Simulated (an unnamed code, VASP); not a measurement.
## Cross-check of ZrTeSe between VASP and the unnamed code

One calculation is typed for both programs; each brings its own data sets. How far apart do they land? Of the first pair: The structure shown is the start of the unnamed-code relaxation below; VASP solves that cell, so the two are compared at the walk's first step.

Method: plane waves, with VASP 6.6.1 beside it; PBEsol, in the unnamed code.

## 1. The structure

The cell holds 3 atoms: 1 Zr, 1 Se and 1 Te. Cell: a = 3.750 Å, b = 3.750 Å, c = 30.000 Å, α = 90.0°, β = 90.0°, γ = 120.0°. Vacuum lies along c. The height across the vacuum is the one that the program set for its solve, not the one typed.

As a file:

```cif
data_structure
_symmetry_space_group_name_H-M 'P 1'
_symmetry_Int_Tables_number 1
_cell_length_a 3.7500
_cell_length_b 3.7500
_cell_length_c 30.0000
_cell_angle_alpha 90.000
_cell_angle_beta 90.000
_cell_angle_gamma 120.000
_cell_volume 365.36
loop_
_atom_site_label
_atom_site_type_symbol
_atom_site_fract_x
_atom_site_fract_y
_atom_site_fract_z
_atom_site_occupancy
Zr1 Zr 0.00000 0.00000 0.33333 1
Se2 Se 0.33333 0.66667 0.38333 1
Te3 Te 0.66667 0.33333 0.28000 1
```

## 2. The unnamed code: relaxation, PBEsol

The unnamed code runs on its default PAW (the set named soft_2) files.

The two programs are compared at the cell with which this relaxation starts, whose forces are those of its first step.

File input.yaml:

```yaml
crystal:
  lattice:
    - [3.75, 0.0, 0.0]
    - [-1.875, 3.2476, 0.0]
    - [0.0, 0.0, 20.0]
  atoms:
    - { symbol: Zr, position: [0.0, 0.0, 0.5] }
    - { symbol: Se, position: [0.333333, 0.666667, 0.575] }
    - { symbol: Te, position: [0.666667, 0.333333, 0.42] }
  periodic: [true, true, false]
kpoints:
  mp_grid: { grid: [6, 6, 1] }
hamiltonian:
  xc: pbesol
scf:
  occupations: { method: gaussian, width: 0.1 }
output:
  forces: true
  stress: true
  eigenvalues: true
relax:
  adjacent_minimum: "off"
  f_tol: 0.05
  max_steps: 80
  cell: { stress_2d_tol: 0.02 }
```

Command:

```bash
$ dft run input.yaml --threads 8 --pin off --max-ram 14336MiB --backend cpu --events-out ev --progress --plain --runs-dir out
```

Numbers of over 12 decimals in the logs are rounded to 6 here.

Log:

```text
Warning: crystal.periodic: the lattice vector that does not repeat stood 0.000° off the slab's normal, 20.000 Å along it as the deck builds it. The run solves the slab on a vector along the normal, 30.000 Å long, with every atom where it was (on the deck's vector they left 16.90 Å outside them, and the widest stretch free of ions among them is 1.60 Å). A fractional position that the run reports is one of the run's ce [...]
Warning: the atoms were moved onto the symmetric positions of the space group found under crystal.symmetry.tolerance 1.0e-5 (fractional; no operation is sought that the atoms, as they stand in a round, miss by more than twice it, and no atom is moved by as much as it), and the run uses the moved positions. Before a round's move an operation carried an atom to 3.75e-6 Å from where it should land, the largest such dist [...]
The last accepted step is kept in <dir> (removed where the run ends without a failure and the disk answers)
[...]
preconditioner: auto → LDOS  [insulator: Δε(μ)=0.164 eV  Ē_g=7.404 eV  σ=0.100 eV  W_gap=0.60  n_scr=24 (ndim 8)  ℏωp=7.7 eV  f_vac=0.759  D(μ)=1.15/eV (n_scr^D=6)  ε∞_Penn≈2.1  β→1.0]
SCF iter   2: F=—  HF=-16457.596798 eV  |F-HF|=—  |Δ(HF+E_count)|=   4.84e-3  Δρ=1.05e-3  dr2=1.06e-2  ethr=8.79e-5  ⟨swp⟩=2.9  Hψ=317  notcnv=0
SCF iter   3: F=—  HF=-16457.595238 eV  |F-HF|=—  |Δ(HF+E_count)|=   1.56e-3  Δρ=3.82e-4  dr2=2.41e-3  ethr=2.40e-5  ⟨swp⟩=3.1  Hψ=303  notcnv=0
SCF iter   4: F=—  HF=-16457.594925 eV  |F-HF|=—  |Δ(HF+E_count)|=   3.13e-4  Δρ=9.90e-5  dr2=1.95e-4  ethr=5.48e-6  ⟨swp⟩=3.0  Hψ=273  notcnv=0
SCF iter   5: F=—  HF=-16457.594918 eV  |F-HF|=—  |Δ(HF+E_count)|=   7.08e-6  Δρ=4.31e-5  dr2=1.65e-5  ethr=4.44e-7  ⟨swp⟩=3.6  Hψ=361  notcnv=0
SCF iter   6: F=—  HF=-16457.594913 eV  |F-HF|=—  |Δ(HF+E_count)|=   4.30e-6  Δρ=1.37e-5  dr2=5.76e-7  ethr=3.75e-8  ⟨swp⟩=2.9  Hψ=307  notcnv=0
SCF iter   7: F=—  HF=-16457.594996 eV  |F-HF|=—  |Δ(HF+E_count)|=   8.27e-5  Δρ=3.59e-6  dr2=5.10e-8  ethr=1.31e-9  ⟨swp⟩=3.3  Hψ=414  notcnv=0
SCF iter   8: F=—  HF=-16457.594996 eV  |F-HF|=—  |Δ(HF+E_count)|=   8.35e-8  Δρ=1.01e-6  dr2=5.63e-9  ethr=1.16e-10  ⟨swp⟩=2.7  Hψ=362  notcnv=0
SCF iter   9: F=—  HF=-16457.594996 eV  |F-HF|=—  |Δ(HF+E_count)|=   1.18e-8  Δρ=2.94e-7  dr2=3.00e-10  ethr=1.28e-11  ⟨swp⟩=3.3  Hψ=342  notcnv=0
SCF iter  10: F=—  HF=-16457.594996 eV  |F-HF|=—  |Δ(HF+E_count)|=   2.93e-9  Δρ=9.78e-8  dr2=2.17e-11  ethr=1.00e-12  ⟨swp⟩=3.0  Hψ=374  notcnv=0
SCF iter  11: F=-16457.594996 eV  HF=-16457.594996 eV  |F-HF|=7.64e-11  |Δ(HF+E_count)|=   1.25e-9  Δρ=2.14e-8  dr2=1.34e-12  ethr=1.00e-12  ⟨swp⟩=12.4  Hψ=1269  notcnv=0
SCF 4 converged in 11 iterations: F = -16457.594996 eV  dr2 = 1.34e-12
relax step   4: F+E_penalty+E_count = -16457.59499622 eV  Δ(F+E_penalty+E_count) = -1.736e-2 eV  max|allowed force component| = 6.268e-2 eV/Å  Δτ_max = 0.0229 Å  P = -0.042 N/m  Ω = 376.203 Å³  energy of the carried Pulay correction = -3.861e-4 eV  fix = [c, alpha, beta]  reactions: c -0.000 N/m  (11 SCF iters, accepted)
[...]
relax step   5: F+E_penalty+E_count = -16457.59515162 eV  Δ(F+E_penalty+E_count) = -1.554e-4 eV  max|allowed force component| = 8.043e-3 eV/Å  Δτ_max = 0.0026 Å  P = +0.006 N/m  Ω = 375.944 Å³  energy of the carried Pulay correction = -3.770e-4 eV  fix = [c, alpha, beta]  reactions: c +0.000 N/m  (5 SCF iters, dr2 threshold 2.46e-7 eV, accepted)
[...]
relax step   6: F+E_penalty+E_count = -16457.59546558 eV  Δ(F+E_penalty+E_count) = -3.140e-4 eV  max|allowed force component| = 8.022e-3 eV/Å  Δτ_max = 0.0000 Å  P = +0.004 N/m  Ω = 375.944 Å³  fix = [c, alpha, beta]  reactions: c +0.000 N/m  stress off target by 3.95e-3 N/m on what of the cell is left free  SCF on the basis re-selected at this cell (its energy is not comparable with the rows above)  (8 SCF iters)
basis re-selected at this cell: Δ(F+E_penalty+E_count) = -3.140e-4 eV, ΔP = -0.002 N/m vs the last step (what re-selecting the basis moved, of the pressure what is left beyond the Pulay correction that the steps carried, after the strain that the cell walked since its last selection, with what the two solves' SCF thresholds leave and, on support functions, any second-order correction that the steps lacked; it is no m [...]
SCF converged after 8 iterations
Free energy (F): -16457.595466 eV
Harris-Foulkes:  -16457.595466 eV  (|F-HF|=2.47e-10)
Internal energy: -16457.589880 eV  (E = F + TS)
E sigma→0 (E₀):  -16457.592673 eV
Entropy (-TS):   -0.005585 eV (-1.862 meV/atom)
Fermi energy:    -4.959811 eV
--- Per-component energies (eV) ---
  E_band       = -1398.466975
  E_kinetic    = 633.144805
  E_local      = -84598.615528  (includes V_loc(G=0)·N_el)
  E_nonlocal   = -820.136394
  E_hartree    = 42011.967019
  E_xc         = -387.879909
  E_vxc        = -393.458510  (∫ρ·V_xc dr)
  E_paw        = -9352.217119  (= ΣΔE_a)
  E_vpaw       = -243.334727  (= ΣTr[D̂ρ^β])
  E_aug_tail   = -0.000734  (compensation charges beyond the density's cutoff)
  E_ewald      = 36054.598993
  E_core_change = 1.548986  (= ΣΔE_core)
  E_smearing   = -0.005585  (= −TS)
  E_closure    = -0.000000  (closes the sum)
  Σ components = -16457.595466   (vs F -16457.595466, Δ=0.00e0)
--- Forces (eV/Å), atoms counted from 1 ---
  atom   1  Zr     0.00000000    -0.00000000     0.00802210
  atom   2  Se     0.00000000    -0.00000000    -0.00278693
  atom   3  Te    -0.00000000     0.00000000    -0.00523520
  max |Σ_I F_I| component: 3.48e-8 eV/Å
--- 2D stress c σ (N/m, compression-positive) ---
        0.003953       0.000000       0.000000
        0.000000       0.003953       0.000000
        0.000000       0.000000       0.000000
  P = ½ c Tr σ = 0.0040 N/m
--- Band table (eV; the first three rows and the last of 7) ---
  k-point 0: bands = ["-54.4219", "-52.4387", "-52.4387", "-52.4327", "-52.4293", "-52.4293", "-41.1784", "-41.1784", "-41.1416", "-41.1416", "-41.1235", "-32.5043", "-32.4183", "-32.4183", "-18.2076", "-16.2995", "-9.4504", "-7.6598", "-7.6598", "-6.6596", "-4.5404", "-4.5404", "-4.2050", "-4.2050", "-3.8057", "-1.0389", "-0.8243"]
  k-point 1: bands = ["-54.4195", "-52.4386", "-52.4381", "-52.4327", "-52.4293", "-52.4292", "-41.1783", "-41.1764", "-41.1423", "-41.1418", "-41.1225", "-32.4934", "-32.4635", "-32.4281", "-18.0444", "-16.1293", "-9.1100", "-8.3467", "-7.5901", "-6.5861", "-6.1055", "-5.4097", "-4.2844", "-3.3095", "-3.2429", "-1.7874", "-0.9963"]
  k-point 2: bands = ["-54.4147", "-52.4386", "-52.4370", "-52.4325", "-52.4292", "-52.4289", "-41.1783", "-41.1724", "-41.1436", "-41.1422", "-41.1204", "-32.5555", "-32.4685", "-32.4477", "-17.7392", "-15.6631", "-9.2057", "-8.5320", "-8.0663", "-7.6140", "-6.5381", "-5.8266", "-4.8141", "-2.8433", "-2.7909", "-1.1099", "-0.8468"]
  k-point 6: bands = ["-54.4110", "-52.4387", "-52.4361", "-52.4324", "-52.4290", "-52.4289", "-41.1741", "-41.1733", "-41.1441", "-41.1429", "-41.1190", "-32.5497", "-32.5352", "-32.4517", "-17.5215", "-15.1869", "-8.9867", "-8.8452", "-8.6378", "-7.5123", "-7.4821", "-7.1781", "-3.3579", "-3.1351", "-3.0640", "-1.2855", "-0.6934"]
--- Relaxed structure (5 steps of the walk, 4 accepted, 1 SCFs on fresh bases) ---
  F+E_penalty+E_count = -16457.59546558 eV   max|allowed force component| = 8.022e-3 eV/Å   (the final SCF, on the basis selected at the relaxed cell)
  cell:  # Å, volume = 375.9436 Å³
    - [3.803955, 0, 0]
    - [-1.901978, 3.294322, 0]
    - [0, 0, 30.0]
  atoms:
    - { symbol: Zr, position: [0, 0, 0.336699] }
    - { symbol: Se, position: [0.333333, 0.666667, 0.386450] }
    - { symbol: Te, position: [0.666667, 0.333333, 0.273518] }
```

It took 14 s on 8 threads of Arm Neoverse N1, shared host.

In the SCF lines HF is the Harris–Foulkes energy and dr2 the Hartree energy of the density residual, in eV; the loop may stop once dr2 is under the threshold and the program's other checks hold. Hψ counts applications of the Hamiltonian.

## 3. VASP: single point, PBEsol, start cell, pair 1

The same cell, functional, mesh and smearing now go to VASP, with its own data sets.

Lines of VASP's logs that name or quote its potential files are left out.

File INCAR:

```
SYSTEM = ZrTeSe
PREC = Accurate
ENCUT = 400
EDIFF = 1E-06
NELM = 120
ISMEAR = 0
SIGMA = 0.1
LREAL = .FALSE.
ALGO = Normal
GGA = PS
NBANDS = 18
LASPH = .TRUE.
LORBIT = 11
LWAVE = .FALSE.
LCHARG = .FALSE.
ISIF = 2
LDIPOL = .TRUE.
IDIPOL = 3
DIPOL = 0.5 0.5 0.332
LVHAR = .TRUE.
GGA_COMPAT = .FALSE.
NELMDL = -8
KPAR = 2
```

File POSCAR:

```
ZrTeSe
1.0
    3.7500030000      0.0000000000      0.0000000000
   -1.8750010000      3.2475980000      0.0000000000
    0.0000000000      0.0000000000     30.0000000000
Zr Se Te
1 1 1
Direct
    0.0000000000      0.0000000000      0.3333333333
    0.3333331931      0.6666665640      0.3833333333
    0.6666665402      0.3333334360      0.2800000000
```

File KPOINTS:

```
Automatic mesh
0
Gamma
6 6 1
0 0 0
```

Potentials, in the order of the species: Zr_sv, Se and Te (PBE family, release 64).

Command:

```bash
$ mpirun -np 2 vasp_std
```

Log:

```text
[banner, memory and clock lines left out]
running    2 mpi-ranks, on    1 nodes
 distrk:  each k-point on    1 cores,    2 groups
 distr:  one band on    1 cores,    1 groups

 POSCAR found type information on POSCAR ZrSeTe
 POSCAR found :  3 types and       3 ions
|                                                                             |
|               ----> ADVICE to this user running VASP <----                  |
|                                                                             |
|     You enforced a specific xc type in the INCAR file but a different       |
|     [... a line on the potential file left out ...]
|     I HOPE YOU KNOW WHAT YOU ARE DOING!                                     |
|                                                                             |

 LDA part: xc-table for (Slater+PW92), standard interpolation
 POSCAR, INCAR and KPOINTS ok, starting setup
 FFT: planning ... GRIDC
 FFT: planning ... GRID_SOFT
 FFT: planning ... GRID
 WAVECAR not read
 entering main loop
       N       E                     dE             d eps       ncg     rms          rms(c)
DAV:   1     0.124724977886E+03    0.12472E+03   -0.91984E+03   340   0.788E+02
DAV:   2    -0.584244479955E+01   -0.13057E+03   -0.12796E+03   336   0.187E+02
DAV:   3    -0.199970957777E+02   -0.14155E+02   -0.14089E+02   476   0.527E+01
DAV:   4    -0.202550863765E+02   -0.25799E+00   -0.25743E+00   332   0.827E+00
DAV:   5    -0.202703403437E+02   -0.15254E-01   -0.15247E-01   414   0.141E+00
DAV:   6    -0.202705451992E+02   -0.20486E-03   -0.20484E-03   344   0.210E-01
DAV:   7    -0.202705520580E+02   -0.68588E-05   -0.68590E-05   398   0.308E-02
DAV:   8    -0.202705522183E+02   -0.16031E-06   -0.15980E-06   336   0.555E-03    0.171E+01
DAV:   9    -0.192616161107E+02    0.10089E+01   -0.32713E+00   284   0.106E+01    0.753E+00
DAV:  10    -0.191673260299E+02    0.94290E-01   -0.56956E-01   328   0.391E+00    0.210E+00
DAV:  11    -0.191647543278E+02    0.25717E-02   -0.57997E-02   340   0.139E+00    0.712E-01
DAV:  12    -0.191632612889E+02    0.14930E-02   -0.43101E-03   408   0.459E-01    0.445E-01
DAV:  13    -0.191622298939E+02    0.10314E-02   -0.33607E-03   336   0.391E-01    0.106E-01
DAV:  14    -0.191621499372E+02    0.79957E-04   -0.40752E-04   328   0.124E-01    0.480E-02
[...]
DAV:  20    -0.191630941040E+02   -0.86594E-04   -0.25290E-06   292   0.646E-03    0.159E-03
DAV:  21    -0.191631076876E+02   -0.13584E-04   -0.87616E-07   298   0.308E-03    0.173E-03
DAV:  22    -0.191631255049E+02   -0.17817E-04   -0.84503E-07   264   0.270E-03    0.149E-03
DAV:  23    -0.191631341434E+02   -0.86385E-05   -0.23678E-07   268   0.130E-03    0.376E-04
DAV:  24    -0.191631414516E+02   -0.73081E-05   -0.24473E-07   266   0.134E-03    0.764E-04
DAV:  25    -0.191631436863E+02   -0.22347E-05   -0.43085E-08   262   0.754E-04    0.176E-04
DAV:  26    -0.191631451302E+02   -0.14439E-05   -0.24460E-08   258   0.403E-04    0.137E-04
DAV:  27    -0.191631454745E+02   -0.34431E-06   -0.21728E-09   232   0.186E-04
   1 F= -.19163145E+02 E0= -.19159638E+02  d E =-.701490E-02
```

OUTCAR, selected parts (step 3):

```text
ion  position               nearest neighbor table
   1  0.000  0.000  0.333-   2 2.63   2 2.63   2 2.63   3 2.69   3 2.69   3 2.69
   2  0.333  0.667  0.383-   1 2.63   1 2.63   1 2.63
   3  0.667  0.333  0.280-   1 2.69   1 2.69   1 2.69

  LATTYP: Found a hexagonal cell.
 ALAT       =     3.7500030000
 C/A-ratio  =     7.9999936000

 Subroutine GETGRP returns: Found  6 space group operations
 (whereof  6 operations were pure point group operations)

The static configuration has the point symmetry C_3v.

 Found      7 irreducible k-points:

   k-points           NKPTS =      7   k-points in BZ     NKDIM =      7   number of bands    NBANDS=     18

   dimension x,y,z NGX =    24 NGY =   24 NGZ =  196
   dimension x,y,z NGXF=    48 NGYF=   48 NGZF=  392

   ENCUT  =  400.0 eV  29.40 Ry    5.42 a.u.   6.12  6.12 48.92*2*pi/ulx,y,z

   NELECT =      24.0000    total number of electrons

 k-points in reciprocal lattice and weights: Automatic mesh
   0.00000000  0.00000000  0.00000000       0.028
   0.16666667  0.00000000  0.00000000       0.167
   0.33333333  0.00000000  0.00000000       0.167
   0.50000000  0.00000000  0.00000000       0.083
   0.16666667  0.16666667  0.00000000       0.167
   0.33333333  0.16666667  0.00000000       0.333
   0.33333333  0.33333333  0.00000000       0.056

 dipolmoment           0.000000      0.000000      0.028964 electrons x Angstroem

 average (electrostatic) potential at core
       1 -86.4222       2 -60.4311       3 -96.4041

 E-fermi :  -2.5525

 k-point     1 :       0.0000    0.0000    0.0000
  band No.  band energies     occupation
    ...
      6     -14.2371      2.00000
      7      -7.3226      2.00000
      8      -5.6002      2.00000
      9      -5.6002      2.00000
     10      -4.0667      2.00000
     11      -2.4367      0.10168
     12      -2.4367      0.10168
     13      -1.9650      0.00000
     14      -1.9650      0.00000
     15      -1.2632      0.00000
    ...

 k-point     2 :       0.1667    0.0000    0.0000
  band No.  band energies     occupation
    ...
      8      -6.2610      2.00000
      9      -5.4575      2.00000
     10      -4.4845      2.00000
     11      -3.4909      2.00000
     12      -3.4355      2.00000
     13      -1.9350      0.00000
     14      -0.9107      0.00000
     15      -0.6641      0.00000
     16       0.9701      0.00000
     17       1.9826      0.00000
    ...

 k-point     3 :       0.3333    0.0000    0.0000
  band No.  band energies     occupation
    ...
      8      -6.4464      2.00000
      9      -5.8694      2.00000
     10      -5.3957      2.00000
     11      -3.9642      2.00000
     12      -3.8838      2.00000
     13      -2.4188      0.05864
     14      -0.3958      0.00000
     15      -0.1110      0.00000
     16       1.5766      0.00000
     17       2.1482      0.00000
    ...

  Total        4.7338949      4.7338953      6.4031008      0.0000007      0.0000000     -0.0000000
  in kB       20.7593646     20.7593664     28.0792684      0.0000032      0.0000000     -0.0000000
  external PRESSURE =      23.1993331 kB  Pullay stress =       0.0000000 kB

  energy-cutoff  :      400.00
  volume of cell :      365.36
      direct lattice vectors                 reciprocal lattice vectors
     3.750003000  0.000000000  0.000000000     0.266666453  0.153959901  0.000000000
    -1.875001000  3.247598000  0.000000000     0.000000000  0.307919884  0.000000000
     0.000000000  0.000000000 30.000000000     0.000000000  0.000000000  0.033333333

 POSITION                                       TOTAL-FORCE (eV/Angst)
 -----------------------------------------------------------------------------------
      0.00000      0.00000     10.00000        -0.000000      0.000000      2.542116
     -0.00000      2.16506     11.50000        -0.000000      0.000000      0.768593
      1.87500      1.08253      8.40000         0.000000      0.000000     -3.310710
 -----------------------------------------------------------------------------------
    total drift:                                0.000293      0.000029      0.000231

  FREE ENERGIE OF THE ION-ELECTRON SYSTEM (eV)
  ---------------------------------------------------
  free  energy   TOTEN  =       -19.1631454745 eV

  energy  without entropy=      -19.1561305724  energy(sigma->0) =      -19.15963802

 vacuum level on the upper side and lower side of the slab         2.611         2.181

 total charge
# of ion       s       p       d       tot
------------------------------------------
    1        2.184   6.021   1.677   9.882
    2        1.464   2.411   0.032   3.907
    3        1.377   2.154   0.046   3.577
--------------------------------------------------
tot          5.026  10.586   1.755  17.367

[... 3 further parts left out ...]
```

The run ends at a pressure of 2.32 GPa, with forces up to 3.3 eV/Å.

## 4. Side by side

Known differences besides the potentials themselves: the unnamed code cuts the interaction across the vacuum, VASP repeats the sheet with a dipole correction (LDIPOL); the data sets hold 44 valence electrons in the unnamed code (on its default PAW (the set named soft_2) files) and 24 in VASP; the unnamed code makes its cores anew for this functional, VASP keeps those of its PBE data sets; the unnamed code takes its cutoff from its data sets, VASP runs at 400 eV. Total energies have different zeros and are not compared.

Forces (eV/Å; atoms numbered as in POSCAR):

| atom | unnamed code x, y, z | VASP x, y, z |
| --- | --- | --- |
| Zr1 | 0.000, 0.000, 2.537 | 0.000, 0.000, 2.542 |
| Se2 | 0.000, 0.000, 0.736 | 0.000, 0.000, 0.769 |
| Te3 | 0.000, 0.000, -3.272 | 0.000, 0.000, -3.311 |

The forces differ by 17 meV/Å r.m.s., which is 1.2 % of the r.m.s. force of 1.415 eV/Å (both taken over all components). Where the cell holds vacuum, a pressure given here is an average over it and none of the material.

## 5. The unnamed code: relaxation, PBEsol

This run makes the geometry at which the two programs are then compared.

The structure compared here is the end of the unnamed-code relaxation.

This is the run of step 2 again, met here at its other cell.

[end of part 1 of 2]

[Lines on the potential files, build, host, timing and source positions are cut from VASP's logs without a mark.]

[Logs are printed without paths, hosts, clocks, repeated set-up lines and the standing remarks that a program may print on its own settings, such as how far it seeks lower states.]

[Hosts, paths, dates, database ids (printed as entryN), source tags and the programs' standing remarks are cut or masked in the printed files.]

[VASP runs that did not converge can be left out without a line of their own.]
